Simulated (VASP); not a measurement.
Method: PBE GGA, VASP's PBE PAW potentials (set 64) (plane waves; VASP 6.6.1).

Input for VASP

INCAR:
```
ISYM = 0
NELECT = 379.0
GGA = PE   # PBE
ENCUT = 400   # plane-wave cut-off (eV)
LHYPERFINE = .TRUE.
ISMEAR = 0   # Gaussian
LWAVE = .TRUE.
NELM = 100   # most electronic steps
PREC = Normal
LREAL = Auto   # projection in real space or not
ALGO = Fast   # Davidson, then RMM-DIIS
NELMIN = 4
EDIFF = 1E-6   # SCF stop (eV)
LCHARG = .FALSE.
SYSTEM = Sn24O47
LMAXMIX = 4   # l cut-off of mixed one-centre charges
LORBIT = 11
LASPH = .TRUE.   # aspherical one-centre terms
SIGMA = 0.05
NUPDOWN = 1
ISPIN = 2   # spin-polarised
```

**POSCAR**
```
Sn24O47
1
    9.6469147714     0.0000000000     0.0000000000
    0.0000000000     9.6469147714     0.0000000000
    0.0000000000     0.0000000000     9.7206010372
Sn O
24 47
Direct
  0.2495339724   0.2498953551   0.1666090694
  0.0010153016   0.9988893482   0.0002710383
  0.2485516492   0.2479617808   0.5001872907
  0.9977906106   0.0019646984   0.3323700112
  0.2496775084   0.2500303675   0.8337454723
  0.9978632673   0.0021098451   0.6681380592
  0.2503443758   0.7495868757   0.1666035088
  0.9993768582   0.5003948606   0.0001247233
  0.2427796496   0.7570305626   0.5003187922
  0.9996550004   0.4987093499   0.3338162045
  0.2503493687   0.7494592069   0.8339403589
  0.9997714243   0.4986903821   0.6664784085
  0.7495634655   0.2501548353   0.1666622946
  0.4994362040   0.0004308466   0.0000823804
  0.7502025838   0.2496957383   0.5001698146
  0.5011694054   0.0001228811   0.3338302026
  0.7496143634   0.2503250676   0.8337406315
  0.5011616448   0.0001604946   0.6664682724
  0.7498852144   0.7503220717   0.1666001744
  0.5007938950   0.4990299040   0.0001316051
  0.7518612770   0.7513255800   0.5002336284
  0.4998649776   0.5000243291   0.3328228984
  0.7499448189   0.7502139460   0.8337938125
  0.4997921601   0.5001025278   0.6674075072
  0.0969175443   0.4030340804   0.1668170561
  0.4014585452   0.0957320763   0.1682406187
  0.3479955701   0.3461431688   0.0002137080
  0.1532000540   0.1523337343   0.0002579966
  0.0960997379   0.4012994034   0.5000902534
  0.4013481863   0.0951091989   0.5001965920
  0.3453843926   0.3483201644   0.3351386259
  0.1527580241   0.1523170597   0.3331116277
  0.0968647919   0.4029332876   0.8335743449
  0.4014700789   0.0958210255   0.8320762928
  0.3453570757   0.3484773029   0.6651784724
  0.1528501060   0.1524759560   0.6673597918
  0.0978284638   0.9019882421   0.1687201456
  0.4028789145   0.5968575535   0.1657433749
  0.3468998112   0.8471501105   0.0002646202
  0.1528081865   0.6528104002   0.0002749237
  0.0943562502   0.9054339236   0.5002779026
  0.3515549818   0.8411646707   0.3362248744
  0.1586188614   0.6483180269   0.3362172673
  0.0978065031   0.9019737680   0.8317772069
  0.4031135261   0.5970110098   0.8345789901
  0.3516757555   0.8410717339   0.6643400387
  0.1588762490   0.6480269680   0.6643919320
  0.5963190337   0.4034950590   0.1684483645
  0.9025675415   0.0973798815   0.1658351871
  0.8454147636   0.3487174044   0.0002149638
  0.6511998875   0.1543244832   0.0001676946
  0.5959777848   0.4041339113   0.5001401586
  0.9024704371   0.0974762632   0.5001704159
  0.8460178200   0.3473131843   0.3337590323
  0.6525772223   0.1537033327   0.3338258079
  0.5962094517   0.4034739010   0.8318487423
  0.9025381768   0.0973810463   0.8347310015
  0.8461671368   0.3472907097   0.6666138219
  0.6526008409   0.1537441806   0.6666122634
  0.5967297718   0.9028991205   0.1667513900
  0.9040360582   0.5984329838   0.1682161749
  0.8474467227   0.8467905477   0.0002787015
  0.6538098438   0.6517427865   0.0002033727
  0.5984502882   0.9036811179   0.5001705262
  0.9048218074   0.5986355088   0.5001725713
  0.8473713321   0.8472018651   0.3331007160
  0.6514564627   0.6546042633   0.3351241993
  0.5967715252   0.9028642127   0.8335896711
  0.9042224380   0.5984768327   0.8321068518
  0.8473630171   0.8471885889   0.6673658518
  0.6515840292   0.6544780947   0.6652447036
```

### KPOINTS
```
Automatic mesh
0
Gamma
1 1 1
0 0 0
```

POTCAR, in this order: Sn O (PBE.64 set). Program: vasp_gam. Read from the step before: WAVECAR. The INCAR's line for the spin-polarised start is left out here.

Output

**OSZICAR**
```
       N       E                     dE             d eps       ncg     rms          rms(c)
DAV:   1    -0.437667225960E+03   -0.43767E+03   -0.12771E-05  1131   0.898E-03    0.226E-03
RMM:   2    -0.437667225714E+03    0.24627E-06   -0.12486E-06   559   0.252E-03    0.880E-04
RMM:   3    -0.437667225670E+03    0.43539E-07   -0.43783E-07   638   0.116E-03    0.539E-04
RMM:   4    -0.437667225673E+03   -0.28667E-08   -0.85605E-08   383   0.562E-04
   1 F= -.43766723E+03 E0= -.43766723E+03  d E =-.357481E-12  mag=     1.0000
```

OUTCAR:
```
------------------------ aborting loop because EDIFF is reached ----------------------------------------
  FORCE on cell =-STRESS in cart. coord.  units (eV):
  Direction    XX          YY          ZZ          XY          YZ          ZX
  --------------------------------------------------------------------------------------
  Total       -4.1515897     -4.2202970      4.0236227      0.3885416      0.0410460     -0.0166918
  in kB       -7.3528381     -7.4745250      7.1261971      0.6881421      0.0726961     -0.0295627
  external PRESSURE =      -2.5670554 kB  Pullay stress =       0.0000000 kB
  volume of cell :      904.63
      direct lattice vectors                 reciprocal lattice vectors
     9.646914771  0.000000000  0.000000000     0.103660084  0.000000000  0.000000000
     0.000000000  9.646914771  0.000000000     0.000000000  0.103660084  0.000000000
     0.000000000  0.000000000  9.720601037     0.000000000  0.000000000  0.102874297
 POSITION                                       TOTAL-FORCE (eV/Angst)
 -----------------------------------------------------------------------------------
      2.40723      2.41072      1.61954         0.004273     -0.001507      0.012420
      0.00979      9.63620      0.00263         0.000505     -0.004726     -0.003517
      2.39776      2.39207      4.86212        -0.000637     -0.000157     -0.011693
      9.62560      0.01895      3.23084         0.005134      0.003712      0.001545
      2.40862      2.41202      8.10451         0.000439     -0.008180      0.011967
      9.62630      0.02035      6.49470        -0.010611     -0.001884      0.004085
      2.41505      7.23120      1.61949         0.003746     -0.016068     -0.000618
      9.64090      4.82727      0.00121         0.013013     -0.002789      0.003102
      2.34207      7.30301      4.86340         0.001110     -0.000193     -0.009836
      9.64359      4.81101      3.24489         0.014414     -0.004743     -0.019724
      2.41510      7.22997      8.10640         0.000884      0.003330      0.006843
      9.64471      4.81082      6.47857         0.004809     -0.005884      0.010630
      7.23097      2.41322      1.62006        -0.011420      0.014753     -0.002744
      4.81802      0.00416      0.00080         0.007251      0.004825      0.003592
      7.23714      2.40879      4.86195         0.005746     -0.008757      0.005996
      4.83474      0.00119      3.24503         0.008510     -0.006851     -0.018859
      7.23147      2.41486      8.10446        -0.007282     -0.002939     -0.001411
      4.83466      0.00155      6.47847         0.012250     -0.009802      0.022608
      7.23408      7.23829      1.61945         0.002259     -0.002556      0.004776
      4.83112      4.81410      0.00128        -0.000699      0.001304      0.011364
      7.25314      7.24797      4.86257         0.002022      0.000701     -0.007298
      4.82215      4.82369      3.23524        -0.002843      0.007463     -0.009859
      7.23465      7.23725      8.10498        -0.002932      0.008721      0.006878
      4.82145      4.82445      6.48760         0.018507     -0.000405     -0.001978
      0.93496      3.88804      1.62156        -0.002382      0.004260     -0.002903
      3.87284      0.92352      1.63540        -0.000738     -0.002158     -0.003822
      3.35708      3.33921      0.00208         0.006357     -0.001548     -0.001991
      1.47791      1.46955      0.00251        -0.005143     -0.004946     -0.012458
      0.92707      3.87130      4.86118         0.011014      0.002951      0.007759
      3.87177      0.91751      4.86221        -0.007728     -0.004503     -0.001209
      3.33189      3.36021      3.25775         0.003029     -0.005102      0.007514
      1.47364      1.46939      3.23805         0.002249      0.007775     -0.002381
      0.93445      3.88706      8.10284         0.001758      0.005905     -0.000574
      3.87295      0.92438      8.08828         0.001206     -0.006833      0.002318
      3.33163      3.36173      6.46593        -0.001003     -0.011265     -0.003492
      1.47453      1.47092      6.48714        -0.007544     -0.002186      0.000329
      0.94374      8.70140      1.64006        -0.015006      0.014001      0.005760
      3.88654      5.75783      1.61113         0.000407      0.005298      0.019967
      3.34651      8.17238      0.00257        -0.000148     -0.000906     -0.004843
      1.47413      6.29761      0.00267        -0.000520      0.001814     -0.001601
      0.91025      8.73464      4.86300        -0.008710      0.009225      0.005106
      3.39142      8.11464      3.26831         0.004067      0.003463     -0.001053
      1.53018      6.25427      3.26823        -0.000586     -0.002835     -0.004482
      0.94353      8.70126      8.08537        -0.009115      0.010029     -0.007102
      3.88880      5.75931      8.11261        -0.010664      0.002951     -0.011484
      3.39259      8.11375      6.45778        -0.002373      0.006760      0.001066
      1.53267      6.25146      6.45829        -0.005604      0.004562     -0.004845
      5.75264      3.89248      1.63742         0.000212     -0.001019     -0.005745
      8.70699      0.93942      1.61202        -0.007213      0.004821     -0.019259
      8.15564      3.36405      0.00209        -0.003131      0.005008      0.001041
      6.28207      1.48876      0.00163        -0.005999      0.005368      0.000543
      5.74935      3.89865      4.86166         0.007562     -0.014150      0.003178
      8.70606      0.94035      4.86196        -0.009831      0.009395      0.011445
      8.16146      3.35050      3.24434        -0.000308      0.007489     -0.005799
      6.29536      1.48276      3.24499        -0.006425      0.003491     -0.007187
      5.75158      3.89228      8.08607         0.004899     -0.001607      0.001990
      8.70671      0.93943      8.11409        -0.004685      0.006268      0.010575
      8.16290      3.35028      6.47989        -0.006909      0.005080      0.003904
      6.29558      1.48316      6.47987        -0.003180      0.006180      0.003729
      5.75660      8.71019      1.62092        -0.000708     -0.002842      0.002176
      8.72116      5.77303      1.63516         0.008696     -0.002974     -0.000274
      8.17525      8.16892      0.00271         0.005841      0.003044     -0.008443
      6.30725      6.28731      0.00198         0.000636     -0.003594     -0.001794
      5.77320      8.71773      4.86196        -0.000336     -0.012388      0.002748
      8.72874      5.77499      4.86198         0.005429      0.002131      0.004213
      8.17452      8.17288      3.23794        -0.009807     -0.007275     -0.001886
      6.28454      6.31491      3.25761         0.003249     -0.008677      0.009541
      5.75700      8.70985      8.10299        -0.002558     -0.002686     -0.006339
      8.72296      5.77345      8.08858         0.001218     -0.001100     -0.000160
      8.17444      8.17276      6.48720        -0.000235      0.002795      0.000766
      6.28578      6.31369      6.46658         0.002312     -0.006839     -0.002812
 -----------------------------------------------------------------------------------
    total drift:                                0.012761      0.026482     -0.069710
  FREE ENERGIE OF THE ION-ELECTRON SYSTEM (eV)
  ---------------------------------------------------
  free  energy   TOTEN  =      -437.6672256730 eV

  energy  without entropy=     -437.6672256730  energy(sigma->0) =     -437.66722567

 total charge

# of ion       s       p       d       tot
------------------------------------------
    1        1.114   1.631   0.704   3.449
    2        1.119   1.621   0.697   3.437
    3        1.114   1.648   0.717   3.479
    4        1.115   1.649   0.718   3.481
    5        1.114   1.632   0.704   3.449
    6        1.115   1.647   0.716   3.478
    7        1.116   1.627   0.700   3.442
    8        1.115   1.627   0.702   3.444
    9        1.154   1.630   0.649   3.432
   10        1.115   1.635   0.708   3.458
   11        1.116   1.627   0.699   3.442
   12        1.115   1.635   0.708   3.459
   13        1.115   1.634   0.707   3.456
...
```
(Selected blocks of OUTCAR.)

At this cut-off the stress carries a Pulay error, which pulls relaxed volumes low. The cell is charged, with a uniform compensating background.  The supercell is sampled at Γ alone, which is coarse: total energies, pressure and levels can be off, energies of defects by several tenths of an eV. The run has a spin-polarised start.

The cell is a supercell of rutile SnO2 with one oxygen vacancy, charge -1.
